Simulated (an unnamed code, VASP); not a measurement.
# Cross-check of W8Se (Se/W(110)) between VASP and the unnamed code, part 2 of 3

Wanted: the spread between two codes on one cell, functional and k mesh. Of the first pair: The structure shown is the start of the unnamed-code relaxation below; VASP solves that cell, so the two are compared at the walk's first step.

VASP 6.6.1 and the unnamed code.

So far: Set-up; the unnamed code: relaxation, PBE.

### 3. VASP: single point, PBE, start cell, pair 1

Level of this step: PBE, no spin polarisation; plane waves and PAW (W, Se) (VASP).

The same cell, functional, mesh and smearing now go to VASP, with its own data sets.

Lines of VASP's logs that name or quote its potential files are left out.

INCAR reads:

```
SYSTEM = W8Se
PREC = Accurate
ENCUT = 520
EDIFF = 1E-06
NELM = 120
ISMEAR = -1
SIGMA = 0.1
LREAL = .FALSE.
ALGO = Normal
GGA = PE
NBANDS = 72
LASPH = .TRUE.
LORBIT = 11
LWAVE = .FALSE.
LCHARG = .FALSE.
ISIF = 2
LDIPOL = .TRUE.
IDIPOL = 3
DIPOL = 0.5 0.5 0.47
LVHAR = .TRUE.
GGA_COMPAT = .FALSE.
NELMDL = -8
KPAR = 4
```

POSCAR reads:

```
W8Se
1.0
    4.4689148570     -3.1600000000      0.0000000000
    4.4689148570      3.1600000000      0.0000000000
    0.0000000000      0.0000000000     27.6599615893
W Se
16 2
Direct
    0.9999999601      0.9999999601      0.3253800614
    0.2499999601      0.2499999601      0.4061631454
    0.9999999601      0.9999999601      0.4883156817
    0.2499999601      0.2499999601      0.5675699133
    0.9999999601      0.4999999601      0.3253800614
    0.2499999601      0.7499999601      0.4061631454
    0.9999999601      0.4999999601      0.4883156817
    0.2499999601      0.7499999601      0.5675699133
    0.4999999601      0.9999999601      0.3253800614
    0.7499999601      0.2499999601      0.4061631454
    0.4999999601      0.9999999601      0.4883156817
    0.7499999601      0.2499999601      0.5675699133
    0.4999999601      0.4999999601      0.3253800614
    0.7499999601      0.7499999601      0.4061631454
    0.4999999601      0.4999999601      0.4883156817
    0.7499999601      0.7499999601      0.5675699133
    0.2499999601      0.2499999601      0.6746199535
    0.7499999601      0.7499999601      0.6746199535
```

KPOINTS reads:

```
Automatic mesh
0
Gamma
6 6 1
0 0 0
```

PAW data sets: W and Se (PBE family, release 64).

Run with:

```bash
$ mpirun -np 4 vasp_std
```

Numbers of over 12 decimals in the logs are rounded to 6 here.

Output:

```text
[banner, memory and clock lines left out]
running    4 mpi-ranks, on    1 nodes
 distrk:  each k-point on    1 cores,    4 groups
 distr:  one band on    1 cores,    1 groups

 POSCAR found type information on POSCAR W Se
 POSCAR found :  2 types and      18 ions
|                                                                             |
|               ----> ADVICE to this user running VASP <----                  |
|                                                                             |
|     You have a (more or less) 'large supercell' and for larger cells it     |
|     might be more efficient to use real-space projection operators.         |
|     Therefore, try LREAL= Auto in the INCAR file.                           |
|     Mind: For very accurate calculation, you might also keep the            |
|     reciprocal projection scheme (i.e. LREAL=.FALSE.).                      |
|                                                                             |

 LDA part: xc-table for (Slater+PW92), standard interpolation
 POSCAR, INCAR and KPOINTS ok, starting setup
 FFT: planning ... GRIDC
 FFT: planning ... GRID_SOFT
 FFT: planning ... GRID
 WAVECAR not read
 entering main loop
       N       E                     dE             d eps       ncg     rms          rms(c)
DAV:   1     0.582097484508E+03    0.58210E+03   -0.39932E+04  1872   0.119E+03
DAV:   2    -0.134431539902E+03   -0.71653E+03   -0.68055E+03  2720   0.254E+02
DAV:   3    -0.210859401931E+03   -0.76428E+02   -0.73542E+02  2184   0.800E+01
DAV:   4    -0.216437614020E+03   -0.55782E+01   -0.54495E+01  3040   0.186E+01
DAV:   5    -0.216610215465E+03   -0.17260E+00   -0.17128E+00  2920   0.360E+00
DAV:   6    -0.216618000905E+03   -0.77854E-02   -0.77469E-02  3152   0.628E-01
DAV:   7    -0.216618316749E+03   -0.31584E-03   -0.31487E-03  2984   0.130E-01
DAV:   8    -0.216618340523E+03   -0.23775E-04   -0.23724E-04  3120   0.261E-02    0.743E+01
DAV:   9    -0.212123051062E+03    0.44953E+01   -0.41337E+01  2936   0.176E+01    0.383E+01
DAV:  10    -0.828555762556E+03   -0.61643E+03   -0.49602E+03  3544   0.165E+02    0.643E+01
DAV:  11    -0.240608374603E+03    0.58795E+03   -0.18373E+03  3024   0.104E+02    0.390E+01
DAV:  12    -0.193775059119E+03    0.46833E+02   -0.54661E+02  3080   0.540E+01    0.121E+01
DAV:  13    -0.203946784971E+03   -0.10172E+02   -0.15353E+02  3024   0.269E+01    0.606E+00
DAV:  14    -0.204551595132E+03   -0.60481E+00   -0.20449E+01  2856   0.135E+01    0.629E+00
[...]
DAV:  33    -0.204437667871E+03   -0.14366E-04   -0.14340E-05  2552   0.975E-03    0.141E-02
DAV:  34    -0.204437691229E+03   -0.23358E-04   -0.71843E-06  2168   0.861E-03    0.624E-03
DAV:  35    -0.204437723098E+03   -0.31869E-04   -0.51038E-06  2096   0.615E-03    0.341E-03
DAV:  36    -0.204437735693E+03   -0.12595E-04   -0.92742E-07  1440   0.319E-03    0.433E-03
DAV:  37    -0.204437748018E+03   -0.12325E-04   -0.79176E-07  1600   0.174E-03    0.345E-03
DAV:  38    -0.204437752252E+03   -0.42342E-05   -0.43843E-07  1272   0.242E-03    0.143E-03
DAV:  39    -0.204437757694E+03   -0.54422E-05   -0.68996E-07  1512   0.228E-03    0.214E-03
DAV:  40    -0.204437758403E+03   -0.70905E-06   -0.20320E-07  1264   0.149E-03
   1 F= -.20443776E+03 E0= -.20423909E+03  d E =-.397342E+00
```

Parts of OUTCAR (step 3):

```text
ion  position               nearest neighbor table
   1  1.000  1.000  0.325-   6 2.74  10 2.74   9 2.74   5 2.74   5 2.74   9 2.74   2 3.16  14 3.16
                            13 3.16  13 3.16
   2  0.250  0.250  0.406-   5 2.74   9 2.74   6 2.74  10 2.74   6 2.74  10 2.74   7 2.77  11 2.77
                             1 3.16  13 3.16  14 3.16  14 3.16   3 3.19  15 3.19
   3  1.000  1.000  0.488-   8 2.70  12 2.70  11 2.74   7 2.74   7 2.74  11 2.74   6 2.77  10 2.77
                             4 3.13  16 3.13  15 3.16  15 3.16  14 3.19   2 3.19
   4  0.250  0.250  0.568-   7 2.70  11 2.70   8 2.74  12 2.74   8 2.74  12 2.74  17 2.96  15 3.13
                             3 3.13  16 3.16  16 3.16
   5  1.000  0.500  0.325-   2 2.74  14 2.74  13 2.74   1 2.74   1 2.74  13 2.74   6 3.16  10 3.16
                             9 3.16   9 3.16
   6  0.250  0.750  0.406-   1 2.74  13 2.74   2 2.74  14 2.74   2 2.74  14 2.74   3 2.77  15 2.77
                             9 3.16   5 3.16  10 3.16  10 3.16  11 3.19   7 3.19
   7  1.000  0.500  0.488-   4 2.70  16 2.70  15 2.74   3 2.74   3 2.74  15 2.74   2 2.77  14 2.77
                            12 3.13   8 3.13  11 3.16  11 3.16   6 3.19  10 3.19
   8  0.250  0.750  0.568-   3 2.70  15 2.70   4 2.74  16 2.74   4 2.74  16 2.74   7 3.13  11 3.13
                            12 3.16  12 3.16
   9  0.500  1.000  0.325-   2 2.74  14 2.74  13 2.74   1 2.74  13 2.74   1 2.74   6 3.16  10 3.16
                             5 3.16   5 3.16
  10  0.750  0.250  0.406-   1 2.74  13 2.74   2 2.74  14 2.74  14 2.74   2 2.74   3 2.77  15 2.77
                             9 3.16   5 3.16   6 3.16   6 3.16  11 3.19   7 3.19
  11  0.500  1.000  0.488-   4 2.70  16 2.70  15 2.74   3 2.74  15 2.74   3 2.74   2 2.77  14 2.77
                            12 3.13   8 3.13   7 3.16   7 3.16   6 3.19  10 3.19
  12  0.750  0.250  0.568-   3 2.70  15 2.70   4 2.74  16 2.74  16 2.74   4 2.74   7 3.13  11 3.13
                             8 3.16   8 3.16
  13  0.500  0.500  0.325-   6 2.74  10 2.74   9 2.74   5 2.74   9 2.74   5 2.74   2 3.16  14 3.16
                             1 3.16   1 3.16
  14  0.750  0.750  0.406-   5 2.74   9 2.74   6 2.74  10 2.74  10 2.74   6 2.74   7 2.77  11 2.77
                             1 3.16  13 3.16   2 3.16   2 3.16   3 3.19  15 3.19
  15  0.500  0.500  0.488-   8 2.70  12 2.70  11 2.74   7 2.74  11 2.74   7 2.74   6 2.77  10 2.77
                             4 3.13  16 3.13   3 3.16   3 3.16  14 3.19   2 3.19
  16  0.750  0.750  0.568-   7 2.70  11 2.70   8 2.74  12 2.74  12 2.74   8 2.74  18 2.96  15 3.13
                             3 3.13   4 3.16   4 3.16
  17  0.250  0.250  0.675-   4 2.96
  18  0.750  0.750  0.675-  16 2.96

  LATTYP: Found a base centered orthorhombic cell.
 ALAT       =     6.3200000000
 B/A-ratio  =     1.4142135623
 C/A-ratio  =     4.3765762008

 Subroutine GETGRP returns: Found  4 space group operations
 (whereof  4 operations were pure point group operations)

The static configuration has the point symmetry C_2v.

 Found     13 irreducible k-points:

   k-points           NKPTS =     13   k-points in BZ     NKDIM =     13   number of bands    NBANDS=     72

   dimension x,y,z NGX =    42 NGY =   42 NGZ =  210
   dimension x,y,z NGXF=    84 NGYF=   84 NGZF=  420

   ENCUT  =  520.0 eV  38.22 Ry    6.18 a.u.  10.18 10.18 51.43*2*pi/ulx,y,z

   NELECT =     108.0000    total number of electrons

 k-points in reciprocal lattice and weights: Automatic mesh
   0.00000000  0.00000000  0.00000000       0.028
   0.16666667  0.00000000  0.00000000       0.111
   0.33333333  0.00000000  0.00000000       0.111
   0.50000000  0.00000000  0.00000000       0.056
   0.16666667  0.16666667  0.00000000       0.056
   0.33333333  0.16666667  0.00000000       0.111
   0.50000000  0.16666667  0.00000000       0.111
  -0.33333333  0.16666667  0.00000000       0.111
  -0.16666667  0.16666667  0.00000000       0.056
   0.33333333  0.33333333  0.00000000       0.056
   0.50000000  0.33333333  0.00000000       0.111
  -0.33333333  0.33333333  0.00000000       0.056
   0.50000000  0.50000000  0.00000000       0.028

 dipolmoment           0.000000      0.000000      0.125634 electrons x Angstroem

 average (electrostatic) potential at core
       1 -46.1290       2 -46.2385       3 -46.1933       4 -46.0803       5 -46.1494
       6 -46.2385       7 -46.1367       8 -46.2262       9 -46.1494      10 -46.2385
      11 -46.1367      12 -46.2262      13 -46.1290      14 -46.2385      15 -46.1933
      16 -46.0803      17 -58.6189      18 -58.6189

 E-fermi :  -0.4532

 k-point     1 :       0.0000    0.0000    0.0000
  band No.  band energies     occupation
    ...
     45      -1.3700      1.99979
     46      -1.1172      1.99739
     47      -1.1150      1.99733
     48      -1.0274      1.99360
     49      -0.3668      0.59280
     50       0.0780      0.00981
     51       0.2606      0.00159
     52       0.3102      0.00097
     53       0.3369      0.00074
     54       0.3791      0.00049
    ...

 k-point     2 :       0.1667    0.0000    0.0000
  band No.  band energies     occupation
    ...
     47      -1.2736      1.99945
     48      -1.0705      1.99584
     49      -0.5756      1.54534
     50      -0.3978      0.72966
     51      -0.3777      0.63939
     52      -0.2325      0.19818
     53      -0.0476      0.03405
     54       0.0576      0.01202
     55       0.1670      0.00404
     56       0.2874      0.00121
    ...

 k-point     3 :       0.3333    0.0000    0.0000
  band No.  band energies     occupation
    ...
     51      -0.9572      1.98713
     52      -0.8712      1.96985
     53      -0.6722      1.79870
     54      -0.5961      1.61358
     55      -0.3564      0.55051
     56      -0.1803      0.12250
     57       0.0324      0.01545
     58       0.0922      0.00852
     59       0.3327      0.00077
     60       0.4299      0.00029
    ...

  Total      -13.9700571    -21.2777254    -20.0554984      0.0000000      0.0000000      0.0000000
  in kB      -28.6508844    -43.6380214    -41.1313827      0.0000000      0.0000000      0.0000000
  external PRESSURE =     -37.8067628 kB  Pullay stress =       0.0000000 kB

  energy-cutoff  :      520.00
  volume of cell :      781.22
      direct lattice vectors                 reciprocal lattice vectors
     4.468914857 -3.160000000  0.000000000     0.111883984 -0.158227848  0.000000000
     4.468914857  3.160000000  0.000000000     0.111883984  0.158227848  0.000000000
     0.000000000  0.000000000 27.659961589     0.000000000  0.000000000  0.036153340

 POSITION                                       TOTAL-FORCE (eV/Angst)
 -----------------------------------------------------------------------------------
      8.93783      0.00000      9.00000         0.000000      0.000000      0.563984
      2.23446      0.00000     11.23446         0.000000      0.000000     -0.268369
      8.93783      0.00000     13.50679         0.000000      0.000000      0.236792
      2.23446      0.00000     15.69896         0.000000      0.000000      1.846998
      6.70337     -1.58000      9.00000         0.000000      0.000000      0.494302
      4.46891      1.58000     11.23446         0.000000      0.000000     -0.433456
      6.70337     -1.58000     13.50679         0.000000      0.000000     -0.425580
      4.46891      1.58000     15.69896         0.000000      0.000000      0.153515
      6.70337      1.58000      9.00000         0.000000      0.000000      0.494302
      4.46891     -1.58000     11.23446         0.000000      0.000000     -0.433456
      6.70337      1.58000     13.50679         0.000000      0.000000     -0.425580
      4.46891     -1.58000     15.69896         0.000000      0.000000      0.153515
      4.46891      0.00000      9.00000         0.000000      0.000000      0.563984
      6.70337      0.00000     11.23446         0.000000      0.000000     -0.268369
      4.46891      0.00000     13.50679        -0.000000      0.000000      0.236792
      6.70337      0.00000     15.69896         0.000000      0.000000      1.846998
      2.23446      0.00000     18.65996         0.000000      0.000000     -2.168186
      6.70337      0.00000     18.65996        -0.000000      0.000000     -2.168186
 -----------------------------------------------------------------------------------
    total drift:                                0.000366      0.000000     -0.000561

  FREE ENERGIE OF THE ION-ELECTRON SYSTEM (eV)
  ---------------------------------------------------
  free  energy   TOTEN  =      -204.4377584033 eV

  energy  without entropy=     -204.0404161192  energy(sigma->0) =     -204.23908726

 vacuum level on the upper side and lower side of the slab         5.252         4.447

 total charge
# of ion       s       p       d       tot
------------------------------------------
    1        0.676   0.536   4.033   5.245
    2        0.675   0.695   4.164   5.534
    3        0.677   0.712   4.185   5.573
    4        0.659   0.573   4.072   5.304
    5        0.675   0.537   4.031   5.243
    6        0.674   0.697   4.164   5.535
    7        0.678   0.706   4.196   5.580
    8        0.668   0.519   4.067   5.254
    9        0.675   0.537   4.031   5.243
   10        0.674   0.697   4.164   5.535
   11        0.678   0.706   4.196   5.580
   12        0.668   0.519   4.067   5.254
   13        0.676   0.536   4.033   5.245
   14        0.675   0.695   4.164   5.534
   15        0.677   0.712   4.185   5.573
   16        0.659   0.573   4.072   5.304
   17        1.502   2.076   0.012   3.589
   18        1.502   2.076   0.012   3.589
--------------------------------------------------
tot         13.768  14.099  65.849  93.717

[... 3 further parts left out ...]
```

This run has no spin polarisation, so a moment on W, if there is one, isn't seen.

### 4. Comparison

Known differences besides the potentials themselves: the data sets hold 256 valence electrons in the unnamed code (on its default PAW (the set named soft_2) files) and 108 in VASP; the cutoff is 420 eV in the unnamed code and 520 eV in VASP. Total energies have different zeros and are not compared.

Forces on 9 of the 18 atoms, those with the largest forces and the largest differences (eV/Å; atoms numbered as in POSCAR):

```
atom       unnamed x, y, z          VASP x, y, z
  W1   0.000, 0.000, 0.386   0.000, 0.000, 0.564
  W4   0.000, 0.000, 2.028   0.000, 0.000, 1.847
  W5   0.000, 0.000, 0.316   0.000, 0.000, 0.494
  W8   0.000, 0.000, 0.361   0.000, 0.000, 0.154
 W12   0.000, 0.000, 0.361   0.000, 0.000, 0.154
 W13   0.000, 0.000, 0.386   0.000, 0.000, 0.564
 W16   0.000, 0.000, 2.028   0.000, 0.000, 1.847
Se17  0.000, 0.000, -2.155  0.000, 0.000, -2.168
Se18  0.000, 0.000, -2.155  0.000, 0.000, -2.168
```

The forces differ by 76 meV/Å r.m.s., which is 13.0 % of the r.m.s. force of 0.584 eV/Å (both taken over all components). Where the cell holds vacuum, a pressure given here is an average over it and none of the material.

### 5. The unnamed code: relaxation, PBE

This run makes the geometry at which the two programs are then compared.

The structure compared here is the end of the unnamed-code relaxation.

This is the run of step 2 again, met here at its other cell.

[end of part 2 of 3]

[Lines on the potential files, build, host, timing and source positions are cut from VASP's logs without a mark.]

[Logs are printed without paths, hosts, clocks, repeated set-up lines and the standing remarks that a program may print on its own settings, such as how far it seeks lower states.]

[Hosts, paths, dates, database ids (printed as entryN), source tags and the programs' standing remarks are cut or masked in the printed files.]

[VASP runs that did not converge can be left out without a line of their own.]
